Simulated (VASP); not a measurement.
```xyz
4
Lattice="2.3950 -3.6350 0.0000 2.3950 3.6350 0.0000 0.0000 0.0000 9.7900" Properties=species:S:1:pos:R:3 pbc="T T T"
I      4.0270    -0.0149     8.6642
I      3.1702    -0.0111     3.7400
I      1.6632     0.0214     6.0328
I      0.7196     0.0046     1.1430
```

Computed with PBE GGA, VASP's PBE PAW potentials (set 64) (plane waves; VASP). Settings: 300 eV cut-off, 5×5×2 Γ-centred mesh, Gaussian smearing of 0.050 eV, potentials I.

Q: Give the force on each atom (eV/Å).

A: 
| atom | Fx | Fy | Fz |
|---|---|---|---|
| I1 | -0.248 | 0.016 | -0.557 |
| I2 | 0.084 | 0.017 | -0.306 |
| I3 | -0.063 | -0.021 | 0.323 |
| I4 | 0.227 | -0.012 | 0.540 |

Q: Give the stress tensor in GPa (positive for a compressed cell).

A: 
```
0.62  0.00  0.34
0.00  1.27  0.01
0.34  0.01  1.02
```
The pressure is its mean diagonal, 0.97 GPa.

The structure is a typed I crystal. The cell was not relaxed at this level, atoms are displaced from their ideal sites.
